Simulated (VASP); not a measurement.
VASP runs on GeSe₂ (space group I-42d) share one base input (LDA (Ceperley-Alder, Perdew-Zunger), plane waves, VASP's LDA PAW potentials (set 64)) and change the settings named in each case.

File KPOINTS:
```
Automatic mesh
0
Gamma
3 3 3
0 0 0
```

INCAR:
```
# general
SYSTEM  = GeSe2
PREC    = Accurate
ENCUT   = 300
LREAL   = .FALSE.
LASPH   = .TRUE.

# electronic loop
EDIFF   = 1E-6
NELM    = 100
ALGO    = Normal
LMAXMIX = 4

# smearing
ISMEAR  = -1
SIGMA   = 0.01

# ions
ISIF    = 2

# output
LWAVE   = .FALSE.
LCHARG  = .FALSE.
```

File POSCAR:
```
GeSe2
1
   -3.0021540000     3.0021540000     4.8402110000
    3.0021540000    -3.0021540000     4.8402110000
    3.0021540000     3.0021540000    -4.8402110000
Ge Se
2 4
Direct
  0.7500000000   0.2500000000   0.5000000000
  0.0000000000   0.0000000000   0.0000000000
  0.6370400000   0.6250000000   0.5120400000
  0.3750000000   0.8870400000   0.0120400000
  0.1129600000   0.1250000000   0.4879600000
  0.8750000000   0.3629600000   0.9879600000
```

POTCAR, in this order: Ge_d Se (LDA.64 set). Program: vasp_std.

```tsv
change	E(σ→0) (eV/atom)	pressure (GPa)	gap on the mesh (eV)
base run	-4.6659	-3.61	1.48
GGA = PS, POTCAR Ge_d Se (PBE.64 set)	-4.4228	-2.26	1.59
GGA_COMPAT = .FALSE., LNONCOLLINEAR = .TRUE., LSORBIT = .TRUE., MAGMOM = 0.0 0.0 0.0 0.0 0.0 0.0 0.0 0.0 0.0 0.0 0.0 0.0 0.0 0.0 0.0 0.0 0.0 0.0, program vasp_ncl	-4.6845	-3.58	1.41
KPOINTS 8×8×8 Γ-centred mesh	-4.6667	-3.60	1.45
```
 Energies of different potentials or functionals have different zeros. At this cut-off the stress carries a Pulay error, which pulls relaxed volumes low.

The structure comes from a computed database's GeSe2 entry (I-42d); how it stands against other phases isn't given here. The cell was not relaxed at this level, and it may have been scaled.
